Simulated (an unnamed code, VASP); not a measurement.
## Al26CoN27 (Co_Al): VASP beside the unnamed code

Aim: how closely do two programs agree when they are given the same cell, functional and k mesh? Of the first pair: The structure shown is the start of the unnamed-code relaxation below; VASP solves that cell, so the two are compared at the walk's first step.

Program: the unnamed code. Level of theory: plane waves, with VASP 6.6.1 beside it; r2SCAN. Results are calculated unless marked as measured.

## (1) Starting point

The cell holds 54 atoms: 26 Al, 27 N and 1 Co. Cell: a = 9.269 Å, b = 9.269 Å, c = 9.269 Å, α = 60.0°, β = 60.0°, γ = 60.0°. It derives from AlN (AlN (F-43m)). Nearest the centre at fractional (0.333, 0.667, 0.667): Co54 at 0.05 Å, N43 at 1.86 Å, N44 at 1.91 Å, N41 at 1.92 Å, N35 at 1.94 Å, Al12 at 3.05 Å, Al9 at 3.05 Å, Al13 at 3.06 Å. The cell carries charge +1.

Coordinates:

```cif
data_structure
_symmetry_space_group_name_H-M 'P 1'
_symmetry_Int_Tables_number 1
_cell_length_a 9.2690
_cell_length_b 9.2690
_cell_length_c 9.2690
_cell_angle_alpha 60.000
_cell_angle_beta 60.000
_cell_angle_gamma 60.000
_cell_volume 563.10
loop_
_atom_site_label
_atom_site_type_symbol
_atom_site_fract_x
_atom_site_fract_y
_atom_site_fract_z
_atom_site_occupancy
Al1 Al 0.99386 0.00423 0.00157 1
Al2 Al 0.00002 0.99574 0.33151 1
Al3 Al 0.00517 0.00216 0.66312 1
Al4 Al 0.00626 0.33018 0.99698 1
Al5 Al 0.00611 0.33134 0.33331 1
Al6 Al 0.99740 0.33954 0.66308 1
Al7 Al 0.00134 0.66185 0.00542 1
Al8 Al 0.99511 0.67017 0.33727 1
Al9 Al 0.00173 0.66923 0.66896 1
Al10 Al 0.32803 0.00528 0.00107 1
Al11 Al 0.33823 0.00221 0.32835 1
Al12 Al 0.33275 0.99780 0.66310 1
Al13 Al 0.33618 0.33787 0.99734 1
Al14 Al 0.32920 0.33800 0.32997 1
Al15 Al 0.32799 0.33732 0.66988 1
Al16 Al 0.33967 0.66633 0.99691 1
Al17 Al 0.33283 0.67162 0.33453 1
Al18 Al 0.66046 0.00151 0.00414 1
Al19 Al 0.67061 0.99716 0.33691 1
Al20 Al 0.67037 0.99761 0.66165 1
Al21 Al 0.66456 0.33921 0.99565 1
Al22 Al 0.67071 0.33566 0.33299 1
Al23 Al 0.66815 0.33859 0.66498 1
Al24 Al 0.66910 0.66811 0.99344 1
Al25 Al 0.66192 0.67243 0.33382 1
Al26 Al 0.66072 0.67015 0.66985 1
N27 N 0.07849 0.08912 0.08224 1
N28 N 0.08393 0.07718 0.42095 1
N29 N 0.08132 0.08994 0.74772 1
N30 N 0.08158 0.41341 0.08984 1
N31 N 0.08347 0.41198 0.42254 1
N32 N 0.08450 0.41456 0.74537 1
N33 N 0.08011 0.75651 0.08147 1
N34 N 0.08836 0.75028 0.41095 1
N35 N 0.07723 0.75406 0.74993 1
N36 N 0.41212 0.08934 0.08302 1
N37 N 0.42129 0.08351 0.41071 1
N38 N 0.42235 0.08266 0.75003 1
N39 N 0.41779 0.41034 0.08465 1
N40 N 0.41581 0.42077 0.41084 1
N41 N 0.41646 0.41247 0.74827 1
N42 N 0.41463 0.74693 0.08986 1
N43 N 0.42026 0.74626 0.42070 1
N44 N 0.41946 0.75455 0.74514 1
N45 N 0.75025 0.08850 0.08352 1
N46 N 0.75506 0.07790 0.41807 1
N47 N 0.75162 0.08792 0.74965 1
N48 N 0.75264 0.41290 0.07963 1
N49 N 0.74951 0.42036 0.41064 1
N50 N 0.75617 0.41655 0.74793 1
N51 N 0.74687 0.75482 0.07904 1
N52 N 0.75466 0.74919 0.41097 1
N53 N 0.75492 0.74421 0.75024 1
Co54 Co 0.33345 0.66812 0.66065 1
```

## (2) the unnamed code: relaxation, r2SCAN

The unnamed code runs on its PAW soft_1 files.

The two programs are compared at the cell with which this relaxation starts, whose forces are those of its first step.

The input, input.yaml:

```yaml
crystal:
  lattice:
    - [0.0, 6.55418986, 6.55418986]
    - [6.55418986, 0.0, 6.55418986]
    - [6.55418986, 6.55418986, 0.0]
  atoms:
    - { symbol: Al, position: [0.0, 0.0, 0.0] }
    - { symbol: "N", position: [0.08333333, 0.08333333, 0.08333333] }
    - { symbol: Al, position: [0.0, 0.0, 0.33333333] }
    - { symbol: "N", position: [0.08333333, 0.08333333, 0.41666667] }
    - { symbol: Al, position: [0.0, 0.0, 0.66666667] }
    - { symbol: "N", position: [0.08333333, 0.08333333, 0.75] }
    - { symbol: Al, position: [0.0, 0.33333333, 0.0] }
    - { symbol: "N", position: [0.08333333, 0.41666667, 0.08333333] }
    - { symbol: Al, position: [0.0, 0.33333333, 0.33333333] }
    - { symbol: "N", position: [0.08333333, 0.41666667, 0.41666667] }
    - { symbol: Al, position: [0.0, 0.33333333, 0.66666667] }
    - { symbol: "N", position: [0.08333333, 0.41666667, 0.75] }
    - { symbol: Al, position: [0.0, 0.66666667, 0.0] }
    - { symbol: "N", position: [0.08333333, 0.75, 0.08333333] }
    - { symbol: Al, position: [0.0, 0.66666667, 0.33333333] }
    - { symbol: "N", position: [0.08333333, 0.75, 0.41666667] }
    - { symbol: Al, position: [0.0, 0.66666667, 0.66666667] }
    - { symbol: "N", position: [0.08333333, 0.75, 0.75] }
    - { symbol: Al, position: [0.33333333, 0.0, 0.0] }
    - { symbol: "N", position: [0.41666667, 0.08333333, 0.08333333] }
    - { symbol: Al, position: [0.33333333, 0.0, 0.33333333] }
    - { symbol: "N", position: [0.41666667, 0.08333333, 0.41666667] }
    - { symbol: Al, position: [0.33333333, 0.0, 0.66666667] }
    - { symbol: "N", position: [0.41666667, 0.08333333, 0.75] }
    - { symbol: Al, position: [0.33333333, 0.33333333, 0.0] }
    - { symbol: "N", position: [0.41666667, 0.41666667, 0.08333333] }
    - { symbol: Al, position: [0.33333333, 0.33333333, 0.33333333] }
    - { symbol: "N", position: [0.41666667, 0.41666667, 0.41666667] }
    - { symbol: Al, position: [0.33333333, 0.33333333, 0.66666667] }
    - { symbol: "N", position: [0.41666667, 0.41666667, 0.75] }
    - { symbol: Al, position: [0.33333333, 0.66666667, 0.0] }
    - { symbol: "N", position: [0.41666667, 0.75, 0.08333333] }
    - { symbol: Al, position: [0.33333333, 0.66666667, 0.33333333] }
    - { symbol: "N", position: [0.41666667, 0.75, 0.41666667] }
    - { symbol: Co, position: [0.33333333, 0.66666667, 0.66666667], spin: 3.0 }
    - { symbol: "N", position: [0.41666667, 0.75, 0.75] }
    - { symbol: Al, position: [0.66666667, 0.0, 0.0] }
    - { symbol: "N", position: [0.75, 0.08333333, 0.08333333] }
    - { symbol: Al, position: [0.66666667, 0.0, 0.33333333] }
    - { symbol: "N", position: [0.75, 0.08333333, 0.41666667] }
    - { symbol: Al, position: [0.66666667, 0.0, 0.66666667] }
    - { symbol: "N", position: [0.75, 0.08333333, 0.75] }
    - { symbol: Al, position: [0.66666667, 0.33333333, 0.0] }
    - { symbol: "N", position: [0.75, 0.41666667, 0.08333333] }
    - { symbol: Al, position: [0.66666667, 0.33333333, 0.33333333] }
    - { symbol: "N", position: [0.75, 0.41666667, 0.41666667] }
    - { symbol: Al, position: [0.66666667, 0.33333333, 0.66666667] }
    - { symbol: "N", position: [0.75, 0.41666667, 0.75] }
    - { symbol: Al, position: [0.66666667, 0.66666667, 0.0] }
    - { symbol: "N", position: [0.75, 0.75, 0.08333333] }
    - { symbol: Al, position: [0.66666667, 0.66666667, 0.33333333] }
    - { symbol: "N", position: [0.75, 0.75, 0.41666667] }
    - { symbol: Al, position: [0.66666667, 0.66666667, 0.66666667] }
    - { symbol: "N", position: [0.75, 0.75, 0.75] }
  host:
    repeats: [3, 3, 3]
    atoms:
      - { symbol: Al, position: [0.0, 0.0, 0.0] }
      - { symbol: "N", position: [0.25, 0.25, 0.25] }
total_charge: 1
basis:
  ecutwfc: 500
  xc_grid: 2
hamiltonian:
  xc: r2scan
  pseudopotentials: { kind: paw, paw: { folder: soft_1 } }
kpoints:
  mp_grid: { grid: [1, 1, 1], shift: [0.25, 0.25, 0.25] }
magnetization:
  spin_polarized: true
  initial_magnetization: 3
  spin_locking: { lock_magnetization: hard }
scf:
  occupations: { method: fixed }
  max_iter: 100
output:
  forces: true
  charged_corrections:
    epsilon: 4.64
    static_epsilon: 8.51
    defect_position: [0.333333, 0.666667, 0.666667]
relax:
  f_tol: 0.02
  max_steps: 80
  random_displacement: { amplitude: 0.05, seed: 569 }
checkpoint:
  write: "../qp1_M3.relax.run"
  compress: false
  write_wavefunctions: true
  write_every: 100000
```

Run with:

```bash
$ dft run input.yaml --threads 4 --pin off --max-ram 7536MiB --backend cpu --events-out ev --progress --plain --runs-dir out
```

Numbers of over 12 decimals in the logs are rounded to 6 here.

The program printed:

```text
Warning: This run holds its total moment fixed (magnetization.spin_locking.lock_magnetization: hard) and mixes its density by anderson or broyden (scf.mixing.algorithm, typed or taken by auto). Slabs with a fixed moment have converged under broyden above another state at the same moment, at the default mixing steps and at smaller ones, and under scf.lower_state_search: standard, light or off a state that such a mixer [...]
Engine: dft, aarch64-unknown-linux-gnu
Pseudopotentials: kind: paw
Pseudopotential: Al, paw, valence charge 3, recommended cutoff 500 eV (meta_gga), soft_1/Al.paw
Pseudopotential: N, paw, valence charge 5, recommended cutoff 500 eV (meta_gga), soft_1/N.paw
Pseudopotential: Co, paw, valence charge 17, recommended cutoff 500 eV (meta_gga), soft_1/Co.paw
Functional definition: r2SCAN
  parameter k0 = 0.174
  parameter k1 = 0.065
  parameter a1 = 4.9479
  exchange = r2scan_x(k0 = k0, k1 = k1, a1 = a1)
  correlation = r2scan_c
Crystal: 54 atoms, lattice volume = 563.102 Å³
Basis set: ecut = 500 eV, 14331 PW (Γ), exchange–correlation on 144×144×144 points (8 copies of the dense FFT grid, shifted against one another)
Bands: 170, of which v1, the nominal top of the filled ones, is band 115 counted from 1 (114 counted from 0)
Symmetry: 1 space group operations
k-points: 1
Non-local potential: Al, projectors of the file, l = 0: 2, l = 1: 2, l = 2: 1
Non-local potential: N, projectors of the file, l = 0: 2, l = 1: 2, l = 2: 1
Non-local potential: Co, projectors of the file, l = 0: 3, l = 1: 2, l = 2: 3, l = 3: 1
PAW form: soft (Blöchl's): semilocal exchange-correlation on the pseudo side does not see the compensation charge
PAW frozen core: Al, regenerated for the run's functional (the file was generated under x = pbe(κ = 0.804, μ = 0.219515), c = pbe(β = 0.066725))
PAW frozen core: N, regenerated for the run's functional (the file was generated under x = pbe(κ = 0.804, μ = 0.219515), c = pbe(β = 0.066725))
PAW frozen core: Co, regenerated for the run's functional (the file was generated under x = pbe(κ = 0.804, μ = 0.219515), c = pbe(β = 0.066725))
PAW one-centre angular grid: Al, 302 points (default); XC on 160 Gauss nodes
PAW one-centre angular grid: N, 302 points (default); XC on 160 Gauss nodes
PAW one-centre angular grid: Co, 590 points (default); XC on 160 Gauss nodes
Initial density: superposition of atomic densities (chi_scale 0.1, normalization cell, long waves kept (reshape's long-wave potential 0.27 eV rms))
Starting moments: Σ|m| = 3 μB on 1 of 54 sites
Initial wavefunctions: pseudopotential atomic-orbital guess
Functional: x = r2scan, c = r2scan; τ floored in thin density (d = 2e-4 eV/Å³)
SCF iter   1: F=—  HF=-29693.449262 eV  |F-HF|=—  |Δ(HF+E_count)|=         —  Δρ=1.26e-1 (↑7.25e-2 ↓1.26e-1)  dr2=2.26e2  dr2_τ=3.44e0  dr2_m=9.71e0  M=3.000 μB ∫|m|=3.014 μB  β_m=1.20  ethr=3.10e-3  ⟨swp⟩=5.0  Hψ=1090  notcnv=0  defer=104
preconditioner: auto → Resta (q_TF=auto, 2.348 Å⁻¹)  ε∞=3.5  [insulator: Δε(μ)=0.037 eV  Ē_g=14.767 eV  n_scr=136 (ndim 8)  ℏωp=23.3 eV  f_vac=0.000  ε∞_Penn≈3.5]
spin=Collinear: Resta preconditioning applied to the charge; magnetization (m = ρ↑ − ρ↓) channel mixes plain (no charge-response kernel on spin).
SCF iter   2: F=—  HF=-29665.283321 eV  |F-HF|=—  |Δ(HF+E_count)|=    2.82e1  Δρ=1.11e-1 (↑4.20e-2 ↓1.11e-1)  dr2=1.12e2  dr2_τ=5.51e-1  dr2_m=1.02e1  M=3.000 μB ∫|m|=3.501 μB  β_m=1.20  ethr=3.10e-3  ⟨swp⟩=4.5  Hψ=846  notcnv=0  defer=104  κ⁻¹=1.0e0(r=1)
SCF iter   3: F=—  HF=-29658.766096 eV  |F-HF|=—  |Δ(HF+E_count)|=    6.52e0  Δρ=3.02e-2 (↑3.02e-2 ↓2.93e-2)  dr2=2.21e1  dr2_τ=1.79e-1  dr2_m=2.44e-1  M=3.000 μB ∫|m|=3.271 μB  β_m=1.20  ethr=3.10e-3  ⟨swp⟩=4.0  Hψ=645  notcnv=0  defer=104  κ⁻¹=3.7e-2(r=2)
SCF iter   4: F=—  HF=-29656.484460 eV  |F-HF|=—  |Δ(HF+E_count)|=    2.28e0  Δρ=2.01e-2 (↑1.66e-2 ↓2.01e-2)  dr2=4.28e0  dr2_τ=7.75e-2  dr2_m=3.28e-1  M=3.000 μB ∫|m|=3.442 μB  β_m=1.20  ethr=3.10e-3  ⟨swp⟩=2.0  Hψ=594  notcnv=0  defer=102  κ⁻¹=1.1e-2(r=3)
SCF iter   5: F=—  HF=-29657.588518 eV  |F-HF|=—  |Δ(HF+E_count)|=    1.10e0  Δρ=1.19e-2 (↑1.17e-2 ↓1.19e-2)  dr2=1.60e0  dr2_τ=2.23e-2  dr2_m=2.24e-2  M=3.000 μB ∫|m|=3.463 μB  β_m=1.20  ethr=1.87e-3  ⟨swp⟩=2.0  Hψ=590  notcnv=0  defer=105  κ⁻¹=1.1e-3(r=4)
[...]
atom  49  Al    -0.00006751     0.00187099    -0.00169749
  atom  50  N      0.00176987    -0.00086178    -0.00086638
  atom  51  Al    -0.00249822     0.00035280    -0.00061820
  atom  52  N      0.00189622    -0.00058663     0.00072244
  atom  53  Al    -0.00190764     0.00282405     0.00174074
  atom  54  N      0.00043517    -0.00022192    -0.00116060
  max |Σ_I F_I| component: 2.53e-2 eV/Å
--- Charged-cell corrections in eV (Makov–Payne, q = +1.000 e, ε = 8.510) ---
  F (periodic)     = -29659.724601  (uncorrected; the corrections below are reported, never added to it)
  E_corr1          = +0.295917  (monopole, q²α_M/2εL)
  F Makov-Payne    = -29659.428684  (F + E_corr1; no measured alignment; for a localised charge, not one spread in a band: unchecked)
  no potential alignment in this run, which stands beside a crystal: run the host's input off dft write-host-input, and read the two finished runs by dft place-levels (neither reads a slab, a wire or a sheet, whose cell leaves a vacuum)
--- Band table (eV) ---
  k-point 0 ↑: bands = [... 111 lower, 6.6868, 6.7919, 6.8001, 7.2394, 7.4396, 7.7481, 12.0494, 12.0839, ... 51 higher]
  k-point 0 ↓: bands = [... 111 lower, 6.8186, 7.4108, 8.1014, 8.9083, 9.1422, 9.5512, 12.0953, 12.1210, ... 51 higher]
--- Relaxed structure (10 steps of the walk, 9 accepted, 0 SCFs on fresh bases) ---
  F+E_penalty+E_count = -29659.72460117 eV   max|allowed force component| = 1.070e-2 eV/Å
  atoms:
    - { symbol: Al, position: [0.000714757, 0.000833522, -0.00106787] }
    - { symbol: N, position: [0.084412, 0.084027, 0.082143] }
    - { symbol: Al, position: [-0.000188916, 0.00154655, 0.331400] }
    - { symbol: N, position: [0.083908, 0.085160, 0.414654] }
    - { symbol: Al, position: [0.00187262, 0.00575565, 0.661554] }
    - { symbol: N, position: [0.084622, 0.084000, 0.748722] }
    - { symbol: Al, position: [-0.000193634, 0.333276, -0.000373383] }
    - { symbol: N, position: [0.083902, 0.416562, 0.083215] }
    - { symbol: Al, position: [-0.000297979, 0.334599, 0.332690] }
    - { symbol: N, position: [0.083349, 0.417963, 0.416008] }
    - { symbol: Al, position: [0.000199009, 0.334067, 0.665678] }
    - { symbol: N, position: [0.082978, 0.417420, 0.749632] }
    - { symbol: Al, position: [0.00183814, 0.663472, 0.00386368] }
    - { symbol: N, position: [0.084655, 0.750621, 0.082059] }
    - { symbol: Al, position: [0.000240901, 0.667612, 0.332158] }
    - { symbol: N, position: [0.083010, 0.751548, 0.415525] }
    - { symbol: Al, position: [-0.000457098, 0.664961, 0.663063] }
    - { symbol: N, position: [0.084629, 0.749934, 0.748043] }
    - { symbol: Al, position: [0.333601, 0.000668049, -0.00126039] }
    - { symbol: N, position: [0.418173, 0.083906, 0.081960] }
    - { symbol: Al, position: [0.332362, 0.00546061, 0.331074] }
    - { symbol: N, position: [0.417531, 0.085114, 0.415076] }
    - { symbol: Al, position: [0.333794, 0.00357621, 0.663320] }
    - { symbol: N, position: [0.417612, 0.084386, 0.748839] }
    - { symbol: Al, position: [0.332331, 0.332998, 0.00354093] }
    - { symbol: N, position: [0.417546, 0.417031, 0.083104] }
    - { symbol: Al, position: [0.333387, 0.334603, 0.332619] }
    - { symbol: N, position: [0.416482, 0.418362, 0.416416] }
    - { symbol: Al, position: [0.331067, 0.333523, 0.664899] }
    - { symbol: N, position: [0.414398, 0.416668, 0.751556] }
    - { symbol: Al, position: [0.333815, 0.665272, 0.0015742] }
    - { symbol: N, position: [0.417628, 0.750775, 0.082415] }
    - { symbol: Al, position: [0.331126, 0.666878, 0.331599] }
    - { symbol: N, position: [0.414508, 0.753527, 0.414634] }
    - { symbol: Co, position: [0.333642, 0.667403, 0.665587] }
    - { symbol: N, position: [0.417117, 0.751830, 0.749804] }
    - { symbol: Al, position: [0.667715, 0.00132525, -0.000685422] }
    - { symbol: N, position: [0.751320, 0.084180, 0.082241] }
    - { symbol: Al, position: [0.667406, 0.00193041, 0.331693] }
    - { symbol: N, position: [0.750499, 0.085017, 0.415719] }
    - { symbol: Al, position: [0.667078, 0.00134473, 0.664524] }
    - { symbol: N, position: [0.751126, 0.084239, 0.748958] }
    - { symbol: Al, position: [0.667429, 0.333615, -4.321613516777845e-5] }
    - { symbol: N, position: [0.750499, 0.417667, 0.083046] }
    - { symbol: Al, position: [0.666495, 0.334376, 0.332417] }
    - { symbol: N, position: [0.749226, 0.418639, 0.416666] }
    - { symbol: Al, position: [0.669735, 0.335369, 0.664903] }
    - { symbol: N, position: [0.750290, 0.418177, 0.749815] }
    - { symbol: Al, position: [0.667077, 0.666486, -0.000650473] }
    - { symbol: N, position: [0.751152, 0.750939, 0.082224] }
    - { symbol: Al, position: [0.669765, 0.666920, 0.333328] }
    - { symbol: N, position: [0.750332, 0.751786, 0.416193] }
    - { symbol: Al, position: [0.669586, 0.666845, 0.664851] }
    - { symbol: N, position: [0.750741, 0.751431, 0.749442] }
```

Run time: 4.4 min. Hardware: 4 threads of Arm Neoverse V1, shared host; peak memory 1.9 GiB.

(Part 1 of 2 ends here.)

[Lines on the potential files, build, host, timing and source positions are cut from VASP's logs without a mark.]

[Logs are printed without paths, hosts, clocks, repeated set-up lines and the standing remarks that a program may print on its own settings, such as how far it seeks lower states.]

[Hosts, paths, dates, database ids (printed as entryN), source tags and the programs' standing remarks are cut or masked in the printed files.]

[VASP runs that did not converge can be left out without a line of their own.]
